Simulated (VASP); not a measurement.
# KPt (Fm-3m) in VASP: notebook

Aim: see how the results for KPt move with the level of theory and the settings. Levels: PBE, PBEsol. Tasks: relaxation of cell and atoms, relaxation of the atoms.

All numbers are computed with VASP 6.6.1; they aren't measurements. Logs are shortened: lines on timing, memory, paths and dates and some standing lists are left out, and cuts for length are marked.

## 1. The crystal as given

Symmetry: Fm-3m, No. 225, cubic system. The conventional cell has a = 5.623 Å, b = 5.623 Å, c = 5.623 Å, α = 90.00°, β = 90.00°, γ = 90.00°. Around K (site symmetry m-3m) lie 6 Pt at 2.81 Å. Pt (site symmetry m-3m) is surrounded by 6 K at 2.81 Å.

The cell was built by a generator and needn't be a form met in nature.

## 2. Relaxation of cell and atoms, PBE

The input, INCAR:

```
PREC = Accurate
ENCUT = 600
EDIFF = 1E-6
ISMEAR = 1
SIGMA = 0.1
LREAL = F
LASPH = T
NELM = 100
ALGO = Normal
ISIF = 3
LWAVE = F
LCHARG = F
GGA = PE
IBRION = 2
NSW = 40
EDIFFG = -0.01
```

The input, KPOINTS:

```
regular mesh
0
Gamma
  8 8 8
```

The input, POSCAR:

```
KPt
1.0
    0.0000000000      2.8116960300      2.8116960300
    2.8116960300      0.0000000000      2.8116960300
    2.8116960300      2.8116960300      0.0000000000
K Pt
1 1
Direct
    0.0000000000      0.0000000000      0.0000000000
    0.5000000000      0.5000000000      0.5000000000
```

Potentials or basis: VASP PAW PBE potentials, release 64 (K_sv, Pt).

On the command line:

```
$ cat potpaw_PBE.64/K_sv/POTCAR potpaw_PBE.64/Pt/POTCAR > POTCAR
$ mpirun -np 1 vasp_std > vasp.out
```

OUTCAR:

```text
PREC = Accurate
   ENCUT = 600
   EDIFF = 1E-6
   ISMEAR = 1
   LREAL = F
   LASPH = T
   NELM = 100
   ISIF = 3
   GGA = PE
   IBRION = 2
   NSW = 40
   EDIFFG = -0.01

 ion  position               nearest neighbor table
   1  0.000  0.000  0.000-   2 2.81   2 2.81   2 2.81   2 2.81   2 2.81   2 2.81
   2  0.500  0.500  0.500-   1 2.81   1 2.81   1 2.81   1 2.81   1 2.81   1 2.81

  LATTYP: Found a face centered cubic cell.
 ALAT       =     5.6233920600

  Lattice vectors:

 A1 = (   0.0000000000,   2.8116960300,   2.8116960300)
 A2 = (   2.8116960300,   0.0000000000,   2.8116960300)
 A3 = (   2.8116960300,   2.8116960300,   0.0000000000)

Analysis of symmetry for initial positions (statically):
=====================================================================
 Subroutine PRICEL returns:
 Original cell was already a primitive cell.

 Routine SETGRP: Setting up the symmetry group for a
 face centered cubic supercell.

 Subroutine GETGRP returns: Found 48 space group operations
 (whereof 48 operations were pure point group operations)
 out of a pool of 48 trial point group operations.

The static configuration has the point symmetry O_h .

Analysis of symmetry for dynamics (positions and initial velocities):
=====================================================================
 Subroutine PRICEL returns:
 Original cell was already a primitive cell.

 Routine SETGRP: Setting up the symmetry group for a
 face centered cubic supercell.

 Subroutine GETGRP returns: Found 48 space group operations
 (whereof 48 operations were pure point group operations)
 out of a pool of 48 trial point group operations.

The dynamic configuration has the point symmetry O_h .

 Subroutine INISYM returns: Found 48 space group operations
 (whereof 48 operations are pure point group operations),
 and found     1 'primitive' translations

----------------------------------------------------------------------------------------

                                     Primitive cell

  volume of cell :      44.4565

  direct lattice vectors                    reciprocal lattice vectors
     0.000000000  2.811696030  2.811696030    -0.177828611  0.177828611  0.177828611
     2.811696030  0.000000000  2.811696030     0.177828611 -0.177828611  0.177828611
     2.811696030  2.811696030  0.000000000     0.177828611  0.177828611 -0.177828611

  length of vectors
     3.976338659  3.976338659  3.976338659     0.308008190  0.308008190  0.308008190

  position of ions in fractional coordinates (direct lattice)
     0.000000000  0.000000000  0.000000000
     0.500000000  0.500000000  0.500000000

  ion indices of the primitive-cell ions
   primitive index   ion index
                 1           1
                 2           2

----------------------------------------------------------------------------------------

 KPOINTS: regular mesh

Automatic generation of k-mesh.
 Grid dimensions read from file:
 generate k-points for:    8    8    8

 Generating k-lattice:

  Cartesian coordinates                     Fractional coordinates (reciprocal lattice)
    -0.022228576  0.022228576  0.022228576     0.125000000  0.000000000  0.000000000
     0.022228576 -0.022228576  0.022228576     0.000000000  0.125000000  0.000000000
     0.022228576  0.022228576 -0.022228576     0.000000000  0.000000000  0.125000000

  Length of vectors
     0.038501024  0.038501024  0.038501024

  Shift w.r.t. Gamma in fractional coordinates (k-lattice)
     0.000000000  0.000000000  0.000000000

 Subroutine IBZKPT returns following result:
 ===========================================

 Found     29 irreducible k-points:

 Following reciprocal coordinates:
            Coordinates               Weight
  0.000000  0.000000  0.000000      1.000000
  0.125000  0.000000  0.000000      8.000000
  0.250000  0.000000  0.000000      8.000000
  0.375000  0.000000  0.000000      8.000000
  0.500000  0.000000  0.000000      4.000000
  0.125000  0.125000  0.000000      6.000000
[... 16 lines left out ...]
  0.500000  0.250000  0.125000     48.000000
 -0.375000  0.250000  0.125000     24.000000
 [... further k-points ...]
   k-points           NKPTS =     29   k-points in BZ     NKDIM =     29   number of bands    NBANDS=     13
   number of dos      NEDOS =    301   number of ions     NIONS =      2
   total plane-waves  NPLWV =  32768
   dimension x,y,z NGX =    32 NGY =   32 NGZ =   32
   dimension x,y,z NGXF=    64 NGYF=   64 NGZF=   64
   ions per type =               1   1
   NGX,Y,Z   is equivalent  to a cutoff of  13.38, 13.38, 13.38 a.u.
   NGXF,Y,Z  is equivalent  to a cutoff of  26.76, 26.76, 26.76 a.u.
 SYSTEM =  unknown system
   PREC   = accura    normal or accurate (medium, high low for compatibility)
   ISTART =      0    job   : 0-new  1-cont  2-samecut
   ICHARG =      2    charge: 1-file 2-atom 10-const
   ISPIN  =      1    spin polarized calculation?
   LNONCOLLINEAR =      F non collinear calculations
   LSORBIT =      F    spin-orbit coupling
   LASPH  =      T    aspherical Exc in radial PAW
   ENCUT  =  600.0 eV  44.10 Ry    6.64 a.u.   7.94  7.94  7.94*2*pi/ulx,y,z
   NELM   =    100;   NELMIN=  2; NELMDL= -5     # of ELM steps
   EDIFF  = 0.1E-05   stopping-criterion for ELM
   LREAL  =      F    real-space projection
   EDIFFG = -.1E-01   stopping-criterion for IOM
   NSW    =     40    number of steps for IOM
   IBRION =      2    ionic relax: 0-MD 1-quasi-New 2-CG
   NFREE  =      1    steps in history (QN), initial steepest desc. (CG)
   ISIF   =      3    stress and relaxation
   ISYM   =      2    0-nonsym 1-usesym 2-fastsym
   POTIM  = 0.5000    time-step for ionic-motion
   TEBEG  =    0.0;   TEEND  =   0.0 temperature during run
   PSTRESS=    0.0 pullay stress
   NELECT =      19.0000    total number of electrons
   NUPDOWN=      -1.0000    fix difference up-down
   EMIN   =  10.00;   EMAX   =-10.00  energy-range for DOS
   EFERMI =   0.00;   METHOD = LEGACY
   ISMEAR =     1;   SIGMA  =   0.10  broadening in eV -4-tet -1-fermi 0-gaus
   EFERMI_NEDOS =   21; number of points for ismear=-14 and -15
   IALGO  =     38    algorithm
   IMIX   =      4    mixing-type and parameters
     AMIX     =   0.40;   BMIX     =  1.00
     AMIX_MAG =   1.60;   BMIX_MAG =  1.00
  volume/ion in A,a.u.               =      22.23       150.00
  Fermi-wavevector in a.u.,A,eV,Ry     =   1.233146  2.330307 20.689671  1.520648
  Thomas-Fermi vector in A             =   2.367887
   LORBIT       =      0    0 simple, 1 ext, 2 COOP (PROOUT), +10 PAW based schemes
   GGA     = PE    functional components
   LHFCALC =     F    Hartree Fock is set to
   AEXX    =    0.0000 exact exchange contribution
   IVDW    =     0    specifies the selected vdW correction
   LEPSILON=     F    determine dielectric tensor
   LRPA    =     F    only Hartree local field effects (RPA)
 conjugate gradient relaxation of ions
 non-spin polarized calculation
 Methfessel and Paxton  Order N= 1 SIGMA  =   0.10
  energy-cutoff  :      600.00
  volume of cell :       44.46
 maximum number of plane-waves:      1524
   NGX = 15   NGY = 15   NGZ = 15

--------------------------------------- Ionic step        1  -------------------------------------------

 number of electron      18.9999998 magnetization

 Free energy of the ion-electron system (eV)
  ---------------------------------------------------
  ext. energy  EPLUGINS =         0.00000000
  ---------------------------------------------------
  free energy    TOTEN  =        -4.42104912 eV

  energy without entropy =       -4.42180983  energy(sigma->0) =       -4.42130269

 E-fermi :   3.2541     XC(G=0): -10.1917

 val. band max:        3.1836183211   @ k =  -0.3750   0.3750   0.0000
 cond. band min:       3.3030194805   @ k =   0.5000   0.2500   0.0000
 fundamental gap:      0.1194011594
 Fermi energy:         3.2541326562

 k-point     1 :       0.0000    0.0000    0.0000
  band No.  band energies     occupation
      1     -25.6436      2.00000
      2      -9.1001      2.00000
      3      -9.1001      2.00000
      4      -9.1001      2.00000
      5      -0.4423      2.00000
      6       1.6419      2.00000
      7       1.6419      2.00000
      8       1.6419      2.00000
      9       1.6937      2.00000
     10       1.6937      2.00000
     11      12.0865      0.00000
     12      12.0865      0.00000
     13      12.0865      0.00000
[... 927 lines left out ...]
 POSITION                                       TOTAL-FORCE (eV/Angst)
 -----------------------------------------------------------------------------------
      0.00000     -0.00000      0.00000        -0.000000     -0.000000     -0.000000
      3.23945      3.23945      3.23945         0.000000      0.000000      0.000000
 -----------------------------------------------------------------------------------
    total drift:                                0.000000     -0.000000      0.000000

  FREE ENERGIE OF THE ION-ELECTRON SYSTEM (eV)
  ---------------------------------------------------
  free  energy   TOTEN  =        -5.1124474698 eV

  energy  without entropy=       -5.1150520577  energy(sigma->0) =       -5.11331567

--------------------------------------- Ionic step        6  -------------------------------------------

 number of electron      18.9999996 magnetization

 Free energy of the ion-electron system (eV)
  ---------------------------------------------------
  ext. energy  EPLUGINS =         0.00000000
  ---------------------------------------------------
  free energy    TOTEN  =        -5.11259679 eV

  energy without entropy =       -5.11490232  energy(sigma->0) =       -5.11336530

 E-fermi :   0.3411     XC(G=0):  -8.2291

 val. band max:        0.3324601439   @ k =  -0.2500   0.5000   0.2500
 cond. band min:       0.3412536166   @ k =   0.5000   0.3750   0.1250
 fundamental gap:      0.0087934727
 Fermi energy:         0.3410592611

 k-point     1 :       0.0000    0.0000    0.0000
  band No.  band energies     occupation
      1     -28.4829      2.00000
      2     -11.9747      2.00000
      3     -11.9747      2.00000
      4     -11.9747      2.00000
      5      -2.1514      2.00000
      6      -0.1993      2.00000
      7      -0.1993      2.00000
      8      -0.1993      2.00000
      9      -0.1875      2.00000
     10      -0.1875      2.00000
     11       8.3116      0.00000
     12       8.3116      0.00000
     13       8.3116      0.00000
[... 390 lines left out ...]
 POSITION                                       TOTAL-FORCE (eV/Angst)
 -----------------------------------------------------------------------------------
      0.00000      0.00000      0.00000        -0.000000     -0.000000     -0.000000
      3.23089      3.23089      3.23089         0.000000      0.000000      0.000000
 -----------------------------------------------------------------------------------
    total drift:                                0.000000     -0.000000      0.000000

  FREE ENERGIE OF THE ION-ELECTRON SYSTEM (eV)
  ---------------------------------------------------
  free  energy   TOTEN  =        -5.1125967940 eV

  energy  without entropy=       -5.1149023224  energy(sigma->0) =       -5.11336530

 reached required accuracy - stopping structural energy minimisation
```

It took 86 s on 1 thread of Intel Xeon Platinum 8488C (Sapphire Rapids), shared host; peak memory 0.2 GiB.

What came out:

```yaml
Free_energy: -5.1126 eV
Relaxed_volume: 33.73 Å³/atom
Relaxed_cell: a = 4.569 Å, b = 4.569 Å, c = 4.569 Å, α = 60.00°, β = 60.00°, γ = 60.00°
Space_group_after_relaxing_to_0.05_Å: Fm-3m (No. 225)
Energy_gained_by_relaxing: 345.8 meV/atom
Ionic_steps: 6
Pressure_after_relaxing: 0.0 GPa
Band_gap_on_the_k_mesh: none (metal or under the smearing width)
```

The path:
```
step  energy change (eV)  largest force (eV/Å)  pressure (GPa)  volume (Å³)
   1              0.0000                0.0000           14.44        44.46
   2             -0.6308                0.0000            2.51        58.63
   3             -0.6801                0.0000            0.94        63.36
   4             -0.6732                0.0000           -0.93        73.55
   5             -0.6914                0.0000           -0.10        67.99
   6             -0.6915                0.0000            0.01        67.45
```

Final structure:
```
CELL_PARAMETERS angstrom
0.00000 3.23089 3.23089
3.23089 0.00000 3.23089
3.23089 3.23089 0.00000
ATOMIC_POSITIONS crystal
K 0.00000 0.00000 0.00000
Pt 0.50000 0.50000 0.50000
```

Levels at points of the mesh, in eV from the Fermi level:
| k point | band 8 | band 9 | band 10 | band 11 | band 12 | band 13 |
| --- | --- | --- | --- | --- | --- | --- |
| (0.00, 0.00, 0.00) | -0.54 | -0.53 | -0.53 | 7.97 | 7.97 | 7.97 |
| (0.50, 0.00, 0.00) | -0.13 | -0.13 | 0.32 | 1.76 | 5.37 | 5.37 |
| (0.50, 0.50, 0.00) | -0.08 | -0.08 | -0.02 | 2.82 | 5.92 | 5.92 |

Caveat: the volume moved by over 15 % at a fixed basis, so the end points are rough.

## 3. Relaxation of the atoms, PBEsol

The input, INCAR:

```
SYSTEM = KPt
PREC     = Accurate       ! precision mode
ENCUT    = 520            ! plane-wave cutoff, eV
EDIFF    = 1E-7           ! SCF threshold, eV
ISMEAR   = 1              ! smearing method
SIGMA    = 0.1            ! smearing width, eV
LREAL    = .False.        ! projectors in reciprocal space
LASPH    = .True.         ! aspherical terms in the spheres
NELM     = 80             ! most SCF steps
ALGO     = Normal         ! electronic algorithm
ISIF     = 2              ! what is computed and relaxed
LWAVE    = .False.        ! write WAVECAR
LCHARG   = .False.        ! write CHGCAR
GGA      = PS             ! functional
IBRION   = 2              ! ionic algorithm
NSW      = 40             ! ionic steps
EDIFFG   = -0.005         ! ionic threshold
```

The input, KPOINTS:

```
Automatic mesh
0
Gamma
  8 8 8
  0 0 0
```

POSCAR is that of step 2.

Potentials or basis: VASP PAW PBE potentials, release 64 (K_sv, Pt).

On the command line:

```
$ cat potpaw_PBE.64/K_sv/POTCAR potpaw_PBE.64/Pt/POTCAR > POTCAR
$ mpirun -np 1 vasp_std > vasp.out
```

Wall time 16 s (1 thread of Intel Xeon Platinum 8488C (Sapphire Rapids), shared host); peak memory 0.17 GiB.

Results (log left out):

```
Free energy             : -5.2340 eV
Pressure after relaxing : 10.2 GPa
Band gap on the k mesh  : none (metal or under the smearing width)
```

Final structure:
```
K Pt
1.0
     0.00000    2.81170    2.81170
     2.81170    0.00000    2.81170
     2.81170    2.81170    0.00000
K Pt
1 1
Cartesian
  0.0000 0.0000 0.0000
  2.8117 2.8117 2.8117
```

Levels at points of the mesh, in eV from the Fermi level:
```
           k point  band 7  band 8  band 9  band 10  band 11  band 12  band 13
(0.00, 0.00, 0.00)   -1.60   -1.60   -1.55    -1.55     8.84     8.84     8.84
(0.50, 0.00, 0.00)   -0.95   -0.45   -0.45     0.89     1.07     5.32     5.32
(0.50, 0.50, 0.00)   -1.16   -0.50   -0.50    -0.35     3.09     7.22     7.45
```

Caveat: the relaxation stopped at its first step, so nothing moved; the PAW data sets were made with another functional, which shifts forces and pressure a little.

## 4. For comparison

An earlier run on the cell as given: functional PBE; potentials or basis VASP PAW PBE potentials, release 64 (K_sv, Pt); cutoff 520 eV; k mesh 8 × 8 × 8; occupations fermi-dirac, width 0.05 eV; no spin polarisation.

* Pressure: 14.5 GPa
* Band gap on the k mesh: none (metal or under the smearing width)

## 5. Summary

| task | level | cell | cutoff (eV) | smearing | gap on the mesh (eV) | pressure (GPa) |
| --- | --- | --- | --- | --- | --- | --- |
| relaxation of cell and atoms | PBE | relaxed | 600 | methfessel-paxton 0.1 eV | none | 0.0 |
| relaxation of the atoms | PBEsol | atoms relaxed | 520 | methfessel-paxton 0.1 eV | none | 10.2 |
| single point | PBE | as given | 520 | fermi-dirac 0.05 eV | none | 14.5 |

Alike in all rows: potentials or basis VASP PAW PBE potentials, release 64 (K_sv, Pt); no spin polarisation; k mesh 8 × 8 × 8.

Caveats: the volume moved by over 15 % at a fixed basis, so the end points are rough (some runs); the relaxation stopped at its first step, so nothing moved (some runs); the PAW data sets were made with another functional, which shifts forces and pressure a little (some runs).

Total energies depend on the potentials used, so only differences within one code and one set of settings carry meaning.
